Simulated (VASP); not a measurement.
# Ti3Sn2O10 (P1) in VASP: further runs

The runs below take Ti3Sn2O10 through single point, with PBEsol.

Program: VASP 6.6.1. These are calculated values, not measurements. Logs are shortened: lines on timing, memory, paths and dates and some standing lists are left out, and cuts for length are marked.

**1. The cell of the first run**

The typed cell holds 15 atoms: a = 4.937 Å, b = 6.034 Å, c = 6.084 Å, α = 84.81°, β = 66.60°, γ = 70.87°.

**2. Single point, PBEsol**

Contents of INCAR:

```
PREC     = Accurate       # precision mode
ENCUT    = 520            # plane-wave cutoff, eV
EDIFF    = 1E-7           # SCF threshold, eV
ISMEAR   = 0              # smearing method
SIGMA    = 0.02           # smearing width, eV
LREAL    = Auto         
LASPH    = T              # aspherical terms in the spheres
NELM     = 80             # most SCF steps
ALGO     = Normal         # electronic algorithm
ISIF     = 2              # what is computed and relaxed
LWAVE    = F              # write WAVECAR
LCHARG   = F              # write CHGCAR
GGA      = PS             # functional
NBANDS   = 75             # bands
```

Contents of KPOINTS:

```
regular mesh
0
Gamma
  5 4 4
```

Contents of POSCAR:

```
Ti3Sn2O10
1.0
   -4.9319760000     -0.2049140000     -0.0739820000
   -2.2242820000      4.9528140000      2.6329980000
   -2.4374910000      2.2801850000     -5.0868970000
O Ti Sn
10 3 2
Direct
    0.6445997648      0.2755233255      0.9121299551
    0.3429217505      0.4685257808      0.4191731128
    0.7784350928      0.6367786257      0.1458902744
    0.4890166172      0.9360346863      0.7195223143
    0.0088786412      0.1634879233      0.2922353968
    0.0321994439      0.8220449427      0.7175919104
    0.5849956380      0.0298827493      0.3165380374
    0.1471717152      0.3442486102      0.8338980759
    0.7087579863      0.5214815961      0.5716844449
    0.3017766707      0.7268039075      0.0673458549
    0.5640045687      0.2336605621      0.5626340439
    0.7454084350      0.6331650645      0.8436045639
    0.4521427697      0.7667083598      0.4604987183
    0.9991243536      0.0318502354      0.9909669274
    0.1979503407      0.4200385235      0.1599800280
```

Potentials or basis: VASP PAW PBE potentials, release 64 (O, Ti_sv, Sn_d).

The run is started by

```bash
> cat potpaw_PBE.64/O/POTCAR potpaw_PBE.64/Ti_sv/POTCAR potpaw_PBE.64/Sn_d/POTCAR > POTCAR
> mpirun -np 1 vasp_std > vasp.out
```

OUTCAR:

```text
PREC = Accurate
   ENCUT = 520
   EDIFF = 1E-7
   ISMEAR = 0
   LREAL = Auto
   LASPH = T
   NELM = 80
   ISIF = 2
   GGA = PS

 ion  position               nearest neighbor table
   1  0.645  0.276  0.912-  15 2.06  14 2.08  12 2.34  11 2.36
   2  0.343  0.469  0.419-  11 1.87  15 2.05  13 2.10
   3  0.778  0.637  0.146-  12 1.91  13 1.97  15 2.09
   4  0.489  0.936  0.720-  11 2.03  13 2.05  12 2.12  14 2.23
   5  0.009  0.163  0.292-  15 2.01  14 2.09  11 2.09
   6  0.032  0.822  0.718-  13 1.98  12 1.98  14 2.10
   7  0.585  0.030  0.317-  13 1.92  11 1.97  14 2.21  15 2.86
   8  0.147  0.344  0.834-  11 2.00  12 2.15  15 2.20  14 2.24
   9  0.709  0.521  0.572-  13 1.88  12 1.93  11 2.10  15 2.64
  10  0.302  0.727  0.067-  12 1.98  15 2.05  14 2.11
  11  0.564  0.234  0.563-   2 1.87   7 1.97   8 2.00   4 2.03   5 2.09   9 2.10   1 2.36
  12  0.745  0.633  0.844-   3 1.91   9 1.93   6 1.98  10 1.98   4 2.12   8 2.15   1 2.34  15 3.22

  13  0.452  0.767  0.460-   9 1.88   7 1.92   3 1.97   6 1.98   4 2.05   2 2.10  14 3.29
  14  0.999  0.032  0.991-   1 2.08   5 2.09   6 2.10  10 2.11   7 2.21   4 2.23   8 2.24  15 3.20
                            13 3.29  15 3.65  15 3.66
  15  0.198  0.420  0.160-   5 2.01   2 2.05  10 2.05   1 2.06   3 2.09   8 2.20   9 2.64   7 2.86
                            14 3.20  12 3.22  14 3.65  14 3.66

  LATTYP: Found a triclinic cell.
 ALAT       =     6.0341093296
 B/A-ratio  =     1.3543374395
 C/A-ratio  =     1.2949818337
 COS(alpha) =     0.0244867768
 COS(beta)  =     0.6356458222
 COS(gamma) =     0.6710175716

  Lattice vectors:

 A1 = (  -2.2242820000,   4.9528140000,   2.6329980000)
 A2 = (   0.2132090000,   2.6726290000,   7.7198950000)
 A3 = (   0.2702030000,   7.4379130000,  -2.3799170000)

Analysis of symmetry for initial positions (statically):
=====================================================================
 Subroutine PRICEL returns:
 Original cell was already a primitive cell.

 Routine SETGRP: Setting up the symmetry group for a
 triclinic supercell.

 Subroutine GETGRP returns: Found  1 space group operations
 (whereof  1 operations were pure point group operations)
 out of a pool of  2 trial point group operations.

The static configuration has the point symmetry C_1 .

Analysis of symmetry for dynamics (positions and initial velocities):
=====================================================================
 Subroutine PRICEL returns:
 Original cell was already a primitive cell.

 Routine SETGRP: Setting up the symmetry group for a
 triclinic supercell.

 Subroutine GETGRP returns: Found  1 space group operations
 (whereof  1 operations were pure point group operations)
 out of a pool of  2 trial point group operations.

The dynamic configuration has the point symmetry C_1 .

 Subroutine INISYM returns: Found  1 space group operations
 (whereof  1 operations are pure point group operations),
 and found     1 'primitive' translations

----------------------------------------------------------------------------------------

                                     Primitive cell

  volume of cell :     156.9844

  direct lattice vectors                    reciprocal lattice vectors
    -4.931976000 -0.204914000 -0.073982000    -0.198734256 -0.112957738  0.044594656
    -2.224282000  4.952814000  2.632998000    -0.007714582  0.158666237  0.074818224
    -2.437491000  2.280185000 -5.086897000    -0.001102779  0.083769088 -0.158505857

  length of vectors
     4.936785427  6.034109330  6.084170206     0.232902208  0.175591162  0.179283527

  position of ions in fractional coordinates (direct lattice)
     0.644599765  0.275523326  0.912129955
     0.342921750  0.468525781  0.419173113
     0.778435093  0.636778626  0.145890274
     0.489016617  0.936034686  0.719522314
     0.008878641  0.163487923  0.292235397
     0.032199444  0.822044943  0.717591910
     0.584995638  0.029882749  0.316538037
     0.147171715  0.344248610  0.833898076
     0.708757986  0.521481596  0.571684445
     0.301776671  0.726803907  0.067345855
[... 35 lines left out ...]
    -0.039746851 -0.022591548  0.008918931     0.200000000 -0.000000000 -0.000000000
    -0.001928646  0.039666559  0.018704556     0.000000000  0.250000000 -0.000000000
    -0.000275695  0.020942272 -0.039626464    -0.000000000  0.000000000  0.250000000

  Length of vectors
     0.046580442  0.043897790  0.044820882

  Shift w.r.t. Gamma in fractional coordinates (k-lattice)
     0.000000000  0.000000000  0.000000000

 Subroutine IBZKPT returns following result:
 ===========================================

 Found     42 irreducible k-points:

 Following reciprocal coordinates:
            Coordinates               Weight
  0.000000  0.000000  0.000000      1.000000
  0.200000 -0.000000  0.000000      2.000000
  0.400000  0.000000  0.000000      2.000000
 -0.000000  0.250000  0.000000      2.000000
  0.200000  0.250000  0.000000      2.000000
  0.400000  0.250000  0.000000      2.000000
[... 16 lines left out ...]
  0.200000  0.500000  0.250000      2.000000
  0.400000  0.500000  0.250000      2.000000
 [... further k-points ...]
   k-points           NKPTS =     42   k-points in BZ     NKDIM =     42   number of bands    NBANDS=     75
   number of dos      NEDOS =    301   number of ions     NIONS =     15
   total plane-waves  NPLWV =  92160
   dimension x,y,z NGX =    40 NGY =   48 NGZ =   48
   dimension x,y,z NGXF=    80 NGYF=   96 NGZF=   96
   ions per type =              10   3   2
   NGX,Y,Z   is equivalent  to a cutoff of  13.47, 13.22, 13.12 a.u.
   NGXF,Y,Z  is equivalent  to a cutoff of  26.94, 26.45, 26.23 a.u.
 SYSTEM =  unknown system
   PREC   = accura    normal or accurate (medium, high low for compatibility)
   ISTART =      0    job   : 0-new  1-cont  2-samecut
   ICHARG =      2    charge: 1-file 2-atom 10-const
   ISPIN  =      1    spin polarized calculation?
   LNONCOLLINEAR =      F non collinear calculations
   LSORBIT =      F    spin-orbit coupling
   LASPH  =      T    aspherical Exc in radial PAW
   ENCUT  =  520.0 eV  38.22 Ry    6.18 a.u.   9.18 11.22 11.31*2*pi/ulx,y,z
   NELM   =     80;   NELMIN=  2; NELMDL= -5     # of ELM steps
   EDIFF  = 0.1E-06   stopping-criterion for ELM
   LREAL  =      T    real-space projection
   EDIFFG = 0.1E-05   stopping-criterion for IOM
   NSW    =      0    number of steps for IOM
   IBRION =     -1    ionic relax: 0-MD 1-quasi-New 2-CG
   NFREE  =      0    steps in history (QN), initial steepest desc. (CG)
   ISIF   =      2    stress and relaxation
   ISYM   =      2    0-nonsym 1-usesym 2-fastsym
   POTIM  = 0.5000    time-step for ionic-motion
   TEBEG  =    0.0;   TEEND  =   0.0 temperature during run
   PSTRESS=    0.0 pullay stress
   NELECT =     124.0000    total number of electrons
   NUPDOWN=      -1.0000    fix difference up-down
   EMIN   =  10.00;   EMAX   =-10.00  energy-range for DOS
   EFERMI =   0.00;   METHOD = LEGACY
   ISMEAR =     0;   SIGMA  =   0.02  broadening in eV -4-tet -1-fermi 0-gaus
   EFERMI_NEDOS =   21; number of points for ismear=-14 and -15
   IALGO  =     38    algorithm
   IMIX   =      4    mixing-type and parameters
     AMIX     =   0.40;   BMIX     =  1.00
     AMIX_MAG =   1.60;   BMIX_MAG =  1.00
  volume/ion in A,a.u.               =      10.47        70.63
  Fermi-wavevector in a.u.,A,eV,Ry     =   1.513317  2.859754 31.159086  2.290128
  Thomas-Fermi vector in A             =   2.623124
   LORBIT       =      0    0 simple, 1 ext, 2 COOP (PROOUT), +10 PAW based schemes
   GGA     = PS    functional components
   LHFCALC =     F    Hartree Fock is set to
   AEXX    =    0.0000 exact exchange contribution
   IVDW    =     0    specifies the selected vdW correction
   LEPSILON=     F    determine dielectric tensor
   LRPA    =     F    only Hartree local field effects (RPA)
 non-spin polarized calculation
 Gauss-broadening in eV      SIGMA  =   0.02
  energy-cutoff  :      520.00
  volume of cell :      156.98
 maximum number of plane-waves:      4245
 NGX is ok and might be reduce to    40
   NGX = 19   NGY = 23   NGZ = 23

 number of electron     124.0000006 magnetization

 Free energy of the ion-electron system (eV)
  ---------------------------------------------------
  ext. energy  EPLUGINS =         0.00000000
  ---------------------------------------------------
  free energy    TOTEN  =      -121.28086191 eV

  energy without entropy =     -121.28086191  energy(sigma->0) =     -121.28086191

 E-fermi :   6.1211     XC(G=0): -11.9740

 val. band max:        5.9171206637   @ k =   0.0000   0.0000   0.0000
 cond. band min:       8.3776051479   @ k =   0.0000   0.5000   0.5000
 fundamental gap:      2.4604844842
 Fermi energy:         6.1211306989

 k-point     1 :       0.0000    0.0000    0.0000
  band No.  band energies     occupation
      1     -50.4264      2.00000
      2     -50.3216      2.00000
      3     -50.2994      2.00000
      4     -26.9417      2.00000
      5     -26.8303      2.00000
      6     -26.7811      2.00000
[... 1837 lines left out ...]
     73      10.7664      0.00000
     74      10.8886      0.00000

 [... further k-points ...]

 [bands above 74 left out]

------------------------ aborting loop because EDIFF is reached ----------------------------------------

  FORCE on cell =-STRESS in cart. coord.  units (eV):
  Direction    XX          YY          ZZ          XY          YZ          ZX
  --------------------------------------------------------------------------------------
  -------------------------------------------------------------------------------------
  Total        0.7216425      0.7390256      0.6887338      0.0131918      0.0885328      0.0965086
  in kB        7.3650588      7.5424697      7.0291935      0.1346350      0.9035632      0.9849638
  external PRESSURE =       7.3122406 kB  Pullay stress =       0.0000000 kB

 VOLUME and BASIS-vectors are now :
 -----------------------------------------------------------------------------
  energy-cutoff  :      520.00
  volume of cell :      156.98
      direct lattice vectors                 reciprocal lattice vectors
    -4.931976000 -0.204914000 -0.073982000    -0.198734256 -0.112957738  0.044594656
    -2.224282000  4.952814000  2.632998000    -0.007714582  0.158666237  0.074818224
    -2.437491000  2.280185000 -5.086897000    -0.001102779  0.083769088 -0.158505857

 POSITION                                       TOTAL-FORCE (eV/Angst)
 -----------------------------------------------------------------------------------
     -6.01530      3.31235     -3.96215         0.006755     -0.003973      0.027633
     -3.75515      3.20604     -0.92403         0.045372      0.042053      0.060020
     -5.61120      3.32699      0.87692        -0.018627      0.000028     -0.015214
     -6.24765      6.17644     -1.23174        -0.014799      0.043751      0.008608
     -1.11975      1.47426     -1.05676        -0.000279     -0.003282     -0.046100
     -3.73639      5.70108     -1.48826         0.022492     -0.007396     -0.001974
     -3.72321      0.74990     -1.57479         0.003536     -0.004691      0.030302
     -3.52417      3.57628     -3.34644        -0.018224     -0.013388      0.018367
     -6.04898      3.74111     -1.58748        -0.036696     -0.030576     -0.041651
     -3.26913      3.69145      1.54877        -0.021873      0.027364     -0.022369
     -4.67280      2.32461     -2.28856        -0.049472     -0.027209     -0.069947
     -7.14095      4.90678     -2.67935        -0.032080     -0.043621      0.021126
     -5.05779      4.75474     -0.35722         0.096644      0.028265      0.043831
     -7.41397      2.21260     -5.03100         0.013959     -0.015028      0.009430
     -2.30052      2.40459      0.27751         0.003291      0.007703     -0.022063
 -----------------------------------------------------------------------------------
    total drift:                                0.020154     -0.025374      0.008974

  FREE ENERGIE OF THE ION-ELECTRON SYSTEM (eV)
  ---------------------------------------------------
  free  energy   TOTEN  =      -121.2808619103 eV

  energy  without entropy=     -121.2808619103  energy(sigma->0) =     -121.28086191
```

Run time: 18 min. Hardware: 1 thread of Intel Xeon Platinum 8488C (Sapphire Rapids), shared host; peak memory 0.46 GiB.

What came out:

```yaml
Free_energy: -121.2809 eV
Pressure: 0.7 GPa
Largest_force: 0.110 eV/Å
Band_gap_on_the_k_mesh: 2.46 eV (least direct gap 2.48 eV)
```

Forces on the atoms (eV/Å):
```
O    0.007 -0.004  0.028
O    0.045  0.042  0.060
O   -0.019  0.000 -0.015
O   -0.015  0.044  0.009
O    0.000 -0.003 -0.046
O    0.022 -0.007 -0.002
O    0.004 -0.005  0.030
O   -0.018 -0.013  0.018
O   -0.037 -0.031 -0.042
O   -0.022  0.027 -0.022
Ti  -0.049 -0.027 -0.070
Ti  -0.032 -0.044  0.021
Ti   0.097  0.028  0.044
Sn   0.014 -0.015  0.009
Sn   0.003  0.008 -0.022
```

Stress tensor (GPa, compression positive):
```
0.74 0.01 0.10
0.01 0.75 0.09
0.10 0.09 0.70
```

Caveat: the PAW data sets were made with another functional, which shifts forces and pressure a little; spin-orbit coupling is left out, which moves the levels of the heavy elements. A k mesh can miss the band edges.

**3. Single point, PBEsol**

Contents of INCAR:

```
SYSTEM = Ti3Sn2O10
PREC     = Accurate       ! precision mode
ENCUT    = 520            ! plane-wave cutoff, eV
EDIFF    = 1E-7           ! SCF threshold, eV
ISMEAR   = 0              ! smearing method
SIGMA    = 0.1            ! smearing width, eV
LREAL    = Auto         
LASPH    = .True.         ! aspherical terms in the spheres
NELM     = 100            ! most SCF steps
ALGO     = Normal         ! electronic algorithm
ISIF     = 2              ! what is computed and relaxed
LWAVE    = .False.        ! write WAVECAR
LCHARG   = .False.        ! write CHGCAR
GGA      = PS             ! functional
NBANDS   = 75             ! bands
ISYM     = 0
```

Contents of KPOINTS:

```
Automatic mesh
0
Gamma
  4 3 3
  0 0 0
```

POSCAR, as its differences from that of step 2:

```diff
@@ -2,5 +2,5 @@
 1.0
-   -4.9319760000     -0.2049140000     -0.0739820000
-   -2.2242820000      4.9528140000      2.6329980000
-   -2.4374910000      2.2801850000     -5.0868970000
+   -4.9319762470     -0.2049144436     -0.0739816565
+   -2.2242816374      4.9528137458      2.6329975722
+   -2.4374914007      2.2801852733     -5.0868967351
 O Ti Sn
```

Potentials or basis: VASP PAW PBE potentials, release 64 (O, Ti_sv, Sn_d).

The run is started by

```bash
> cat potpaw_PBE.64/O/POTCAR potpaw_PBE.64/Ti_sv/POTCAR potpaw_PBE.64/Sn_d/POTCAR > POTCAR
> mpirun -np 1 vasp_std > vasp.out
```

Wall time 6.6 min (1 thread of Intel Xeon 6975P-C (Granite Rapids), shared host); peak memory 0.35 GiB.

Results (log left out):

```yaml
Free_energy: -121.2803 eV
Pressure: 0.7 GPa
Largest_force: 0.109 eV/Å
Band_gap_on_the_k_mesh: 2.53 eV (least direct gap 2.55 eV)
```

Forces in eV/Å, atoms in the order of the input:
```
O    0.007 -0.004  0.027
O    0.045  0.042  0.060
O   -0.019  0.000 -0.015
O   -0.015  0.044  0.009
O    0.000 -0.003 -0.046
O    0.022 -0.007 -0.002
O    0.003 -0.005  0.030
O   -0.019 -0.013  0.018
O   -0.036 -0.030 -0.042
O   -0.022  0.028 -0.022
Ti  -0.049 -0.027 -0.070
Ti  -0.033 -0.044  0.022
Ti   0.097  0.028  0.043
Sn   0.014 -0.015  0.010
Sn   0.003  0.008 -0.022
```

Stress tensor (GPa, compression positive):
```
0.74 0.01 0.10
0.01 0.75 0.09
0.10 0.09 0.70
```

Levels at points of the mesh, in eV from the valence-band top:
```csv
k point,band 60,band 61,band 62,band 63,band 64,band 65
"(0.00, 0.00, 0.00)",-0.25,-0.20,-0.01,2.62,2.74,2.88
"(0.50, 0.00, 0.00)",-0.48,-0.20,-0.12,2.57,2.87,2.99
```

Caveat: the PAW data sets were made with another functional, which shifts forces and pressure a little; spin-orbit coupling is left out, which moves the levels of the heavy elements.

**4. Single point, PBEsol**

This run uses another cell than the first one, of 11.07 Å³/atom.

Contents of INCAR:

```
ALGO = Normal
EDIFF = 1E-7
ENCUT = 520
GGA = PS
ISIF = 2
ISMEAR = 0
ISYM = 0
LASPH = T
LCHARG = F
LREAL = Auto
LWAVE = F
NBANDS = 75
NELM = 60
PREC = Accurate
SIGMA = 0.1
```

Contents of KPOINTS:

```
k-points
0
Gamma
  4 3 3
```

Contents of POSCAR:

```
Ti3Sn2O10
1.0
   -4.9017269890     -0.5057173878      0.0351312846
   -1.9627117490      5.4060746358      2.9749540370
   -2.1628735160      2.0415762363     -4.8271476778
O Ti Sn
10 3 2
Direct
    0.5469136379      0.1984786711      0.9051817562
    0.2136741918      0.6048045981      0.5303076038
    0.7568772241      0.8086306669      0.0900688943
    0.6307219237      0.8314520503      0.5883687842
    0.0913946689      0.0262015353      0.2520583500
    0.0649348867      0.9894997983      0.6906792427
    0.5104254166      0.1607234415      0.3512155596
    0.9658977233      0.3602564571      0.0013845723
    0.8365571831      0.3857814369      0.5228949428
    0.3878681407      0.6246278132      0.0730178629
    0.8795948428      0.0735923856      0.0193992678
    0.7289030615      0.1060958347      0.5753590772
    0.3817606229      0.8247165893      0.3714258801
    0.2155367661      0.3798054255      0.2274202229
    0.7989265703      0.5994195500      0.8006226767
```

The run is started by

```bash
> cat potpaw_PBE.64/O/POTCAR potpaw_PBE.64/Ti_sv/POTCAR potpaw_PBE.64/Sn_d/POTCAR > POTCAR
> mpirun -np 1 vasp_std > vasp.out
```

Run time: 6.8 min. Hardware: 1 thread of Intel Xeon 6975P-C (Granite Rapids), shared host; peak memory 0.34 GiB.

The run converged. Its results:

```yaml
Free_energy: -122.6456 eV
Pressure: 0.7 GPa
Largest_force: 0.086 eV/Å
Band_gap_on_the_k_mesh: 2.54 eV (least direct gap 2.62 eV)
```

Forces on the atoms (eV/Å):
```
O    0.005  0.048 -0.015
O   -0.005 -0.031 -0.048
O   -0.015  0.005  0.013
O    0.020 -0.002 -0.022
O   -0.035  0.020 -0.012
O    0.007 -0.048  0.040
O    0.032 -0.017 -0.020
O    0.015 -0.027  0.006
O    0.028  0.002 -0.016
O    0.007 -0.003  0.010
Ti  -0.054  0.042 -0.048
Ti   0.042 -0.008  0.074
Ti  -0.046  0.034  0.053
Sn   0.009  0.004 -0.026
Sn  -0.012 -0.017  0.011
```

Stress tensor (GPa, compression positive):
```
 0.64  0.01  0.07
 0.01  0.69 -0.08
 0.07 -0.08  0.85
```

Levels at points of the mesh, in eV from the valence-band top:
| k point | band 60 | band 61 | band 62 | band 63 | band 64 | band 65 |
| --- | --- | --- | --- | --- | --- | --- |
| (0.00, 0.00, 0.00) | -0.41 | -0.27 | 0.00 | 2.62 | 3.03 | 3.21 |
| (0.50, 0.00, 0.00) | -0.54 | -0.42 | -0.28 | 2.69 | 3.11 | 3.22 |

Caveat: the PAW data sets were made with another functional, which shifts forces and pressure a little; spin-orbit coupling is left out, which moves the levels of the heavy elements. A k mesh can miss the band edges.

**5. Summary**

```tsv
cell	k mesh	smearing	gap on the mesh (eV)	pressure (GPa)	largest force (eV/Å)
a = 4.937, b = 6.034, c = 6.084 Å, angles 84.8, 66.6, 70.9°, 15 atoms, atomic positions A	5 × 4 × 4	gaussian 0.02 eV	2.46	0.7	0.11
a = 4.937, b = 6.034, c = 6.084 Å, angles 84.8, 66.6, 70.9°, 15 atoms, atomic positions A	4 × 3 × 3	gaussian 0.1 eV	2.53	0.7	0.11
a = 4.928, b = 6.475, c = 5.670 Å, angles 88.6, 70.3, 77.3°, 15 atoms, atomic positions B	4 × 3 × 3	gaussian 0.1 eV	2.54	0.7	0.09
```

Alike in all rows: task single point; level PBEsol; potentials or basis VASP PAW PBE potentials, release 64 (O, Ti_sv, Sn_d); no spin polarisation; cutoff (eV) 520.

Caveats: the PAW data sets were made with another functional, which shifts forces and pressure a little; spin-orbit coupling is left out, which moves the levels of the heavy elements.

Absolute energies hang on the potentials; compare differences alone.
